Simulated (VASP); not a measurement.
Data:

```
CELL_PARAMETERS angstrom
      1.78587    -3.09322     0.00000
      1.78587     3.09322     0.00000
      0.00000     0.00000     5.30428
ATOMIC_POSITIONS crystal
  Mn 0.00000 0.00000 0.50000
  Mn 0.00000 0.00000 0.00000
  As 0.33333 0.66667 0.25000
  As 0.66667 0.33333 0.75000
```
Starting moments (μB, in the order of the record's atoms Mn Mn As As): 2.4 2.4 -0.1 -0.1.

Computed with PBEsol GGA, VASP's PBE PAW potentials (set 64) (plane waves; VASP 6.6.1). Settings: 400 eV cut-off, Gaussian smearing of 0.050 eV, potentials Mn_pv As.

Question: Give the spin-up energies of bands 10 to 23 at the high-symmetry points, in eV from the Fermi level.

Answer: 
| band | Γ | M | K | A | L | H |
|---|---|---|---|---|---|---|
| 10 | -4.54 | -4.53 | -5.52 | -3.98 | -6.70 | -6.01 |
| 11 | -4.54 | -4.41 | -5.52 | -3.68 | -3.75 | -5.09 |
| 12 | -3.53 | -4.21 | -4.04 | -3.68 | -3.75 | -5.09 |
| 13 | -2.85 | -3.75 | -4.04 | -3.68 | -3.52 | -3.63 |
| 14 | -2.85 | -3.65 | -2.79 | -3.68 | -3.52 | -3.63 |
| 15 | -2.46 | -2.44 | -2.51 | -2.28 | -2.26 | -2.23 |
| 16 | -2.46 | -2.02 | -1.88 | -2.28 | -2.26 | -2.23 |
| 17 | -1.27 | -1.79 | -1.88 | -2.28 | -1.86 | -1.86 |
| 18 | -1.27 | -1.76 | -1.48 | -2.28 | -1.86 | -1.86 |
| 19 | 0.53 | -1.61 | -1.48 | -0.41 | -1.52 | -0.98 |
| 20 | 0.72 | -1.31 | -1.18 | -0.41 | -1.52 | -0.98 |
| 21 | 0.72 | -1.10 | -0.04 | 2.74 | 0.91 | -0.97 |
| 22 | 2.16 | 0.34 | -0.04 | 2.74 | 0.91 | -0.97 |
| 23 | 3.73 | 2.01 | 1.04 | 2.74 | 2.25 | 3.71 |

Question: Give the spin-down energies of bands 10 to 23 at the high-symmetry points, in eV from the Fermi level.

Answer: 
```
band      Γ      M      K      A      L      H
----  -----  -----  -----  -----  -----  -----
10    -3.54  -4.14  -4.96  -3.26  -6.43  -5.71
11    -3.54  -3.64  -4.96  -2.54  -2.89  -4.80
12    -1.86  -3.63  -3.40  -2.54  -2.89  -4.80
13    -0.78  -3.33  -3.40  -2.54  -2.61  -2.54
14    -0.78  -2.34  -2.67  -2.54  -2.61  -2.54
15    -0.41  -2.06  -0.67  -0.07  -0.48   0.05
16    -0.41   0.35   0.34  -0.07  -0.48   0.05
17     0.77   0.40   0.34  -0.07   0.61   0.12
18     0.77   0.43   0.78  -0.07   0.61   0.12
19     1.10   0.56   0.84   0.77   0.74   1.03
20     1.10   1.18   0.84   0.77   0.74   1.03
21     2.10   1.19   1.71   3.65   2.16   1.33
22     2.74   2.17   1.71   3.65   2.16   1.33
23     4.00   3.69   2.59   3.65   3.51   4.64
```

It has no gap at this level: it comes out as a metal or semimetal.

The compound is MnAs in the NiAs type structure. It was relaxed first, which changed the volume by -14 %.
